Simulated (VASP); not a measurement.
Output of a VASP run:

**OSZICAR**
```
       N       E                     dE             d eps       ncg     rms          rms(c)
DAV:   1     0.200873393146E+03    0.20087E+03   -0.15025E+04   576   0.219E+03
DAV:   2     0.971449162144E+01   -0.19116E+03   -0.18911E+03   580   0.430E+02
DAV:   3    -0.845281449570E+01   -0.18167E+02   -0.17998E+02   672   0.144E+02
DAV:   4    -0.901285668131E+01   -0.56004E+00   -0.55829E+00   636   0.269E+01
DAV:   5    -0.903597243758E+01   -0.23116E-01   -0.23114E-01   778   0.513E+00    0.332E+00
DAV:   6    -0.894960065418E+01    0.86372E-01   -0.43808E-02   632   0.257E+00    0.189E+00
DAV:   7    -0.890576551517E+01    0.43835E-01   -0.75879E-02   596   0.253E+00    0.153E-01
DAV:   8    -0.890632387715E+01   -0.55836E-03   -0.47823E-03   656   0.855E-01    0.647E-02
DAV:   9    -0.890642053442E+01   -0.96657E-04   -0.16288E-04   772   0.106E-01    0.197E-02
DAV:  10    -0.890641751240E+01    0.30220E-05   -0.21876E-05   736   0.626E-02    0.554E-03
DAV:  11    -0.890641790131E+01   -0.38891E-06   -0.13971E-06   454   0.964E-03
   1 F= -.89064179E+01 E0= -.89061567E+01  d E =-.890642E+01
       N       E                     dE             d eps       ncg     rms          rms(c)
DAV:   1    -0.892377362085E+01   -0.17356E-01   -0.37517E-01   634   0.107E+01    0.695E-01
DAV:   2    -0.890997734835E+01    0.13796E-01   -0.25217E-02   730   0.283E+00    0.306E-01
DAV:   3    -0.890688872733E+01    0.30886E-02   -0.94322E-03   748   0.165E+00    0.452E-02
DAV:   4    -0.890672326649E+01    0.16546E-03   -0.39370E-04   624   0.262E-01    0.114E-02
DAV:   5    -0.890671100099E+01    0.12266E-04   -0.20991E-05   736   0.511E-02    0.536E-03
DAV:   6    -0.890670889619E+01    0.21048E-05   -0.20930E-06   352   0.204E-02    0.238E-03
DAV:   7    -0.890670872324E+01    0.17296E-06   -0.31481E-07   294   0.551E-03
   2 F= -.89067087E+01 E0= -.89064475E+01  d E =-.290822E-03
       N       E                     dE             d eps       ncg     rms          rms(c)
DAV:   1    -0.890750128696E+01   -0.79239E-03   -0.17034E-02   632   0.231E+00    0.147E-01
DAV:   2    -0.890688381522E+01    0.61747E-03   -0.11138E-03   728   0.596E-01    0.651E-02
DAV:   3    -0.890674295615E+01    0.14086E-03   -0.43115E-04   746   0.353E-01    0.953E-03
DAV:   4    -0.890673545277E+01    0.75034E-05   -0.18396E-05   640   0.573E-02    0.249E-03
DAV:   5    -0.890673482072E+01    0.63205E-06   -0.65104E-07   302   0.117E-02
   3 F= -.89067348E+01 E0= -.89064736E+01  d E =-.316919E-03
```

**OUTCAR**
```
------------------------ aborting loop because EDIFF is reached ----------------------------------------
  FORCE on cell =-STRESS in cart. coord.  units (eV):
  Direction    XX          YY          ZZ          XY          YZ          ZX
  --------------------------------------------------------------------------------------
  Total       -0.0112837     -0.0112837     -0.0112837      0.0000000      0.0000000      0.0000000
  in kB       -0.2662015     -0.2662015     -0.2662015      0.0000000      0.0000000      0.0000000
  external PRESSURE =      -0.2662015 kB  Pullay stress =       0.0000000 kB
  volume of cell :       67.91
      direct lattice vectors                 reciprocal lattice vectors
    -0.000000000  3.238229118  3.238229118    -0.154405381  0.154405381  0.154405381
     3.238229118  0.000000000  3.238229118     0.154405381 -0.154405381  0.154405381
     3.238229118  3.238229118  0.000000000     0.154405381  0.154405381 -0.154405381
 POSITION                                       TOTAL-FORCE (eV/Angst)
 -----------------------------------------------------------------------------------
      0.00000      0.00000      0.00000         0.000000      0.000000      0.000000
      1.61911      1.61911      1.61911        -0.000000     -0.000000     -0.000000
 -----------------------------------------------------------------------------------
    total drift:                                0.000000      0.000000      0.000000
  FREE ENERGIE OF THE ION-ELECTRON SYSTEM (eV)
  ---------------------------------------------------
  free  energy   TOTEN  =        -8.9067348207 eV

  energy  without entropy=       -8.9062124159  energy(sigma->0) =       -8.90647362

 reached required accuracy - stopping structural energy minimisation
```
(Selected blocks of OUTCAR.)

POSCAR:
```
Sn
1
    0.0000000000     3.2445000000     3.2445000000
    3.2445000000     0.0000000000     3.2445000000
    3.2445000000     3.2445000000     0.0000000000
Sn
2
Direct
  0.0000000000   0.0000000000   0.0000000000
  0.2500000000   0.2500000000   0.2500000000
```

**Question.** Write an INCAR and KPOINTS that could have produced this output.

**Answer.** One answer among several that fit: the input of the run itself, LDA (Ceperley-Alder, Perdew-Zunger), plane waves, VASP's LDA PAW potentials (set 64).

**KPOINTS**
```
Regular mesh
0
G
  6 6 6
```

### INCAR
```
ISIF=3
ISMEAR=0
NSW=60   ! most ionic steps
NELM=100   ! most electronic steps
ENCUT=520   ! plane-wave cut-off (eV)
LMAXMIX=4
LCHARG=.FALSE.
ALGO=Normal
SIGMA=0.05
EDIFFG=-0.01   ! ionic stop
SYSTEM=Sn
LASPH=.TRUE.
LREAL=.FALSE.
EDIFF=1E-6
IBRION=2
PREC=Accurate
LWAVE=.FALSE.
```

POTCAR, in this order: Sn_d (LDA.64 set). Program: vasp_std.

The compound is Sn in the diamond structure, grey tin, stable below 13 °C. This run relaxes it. Symmetry was kept, so distortions that lower it aren't found.
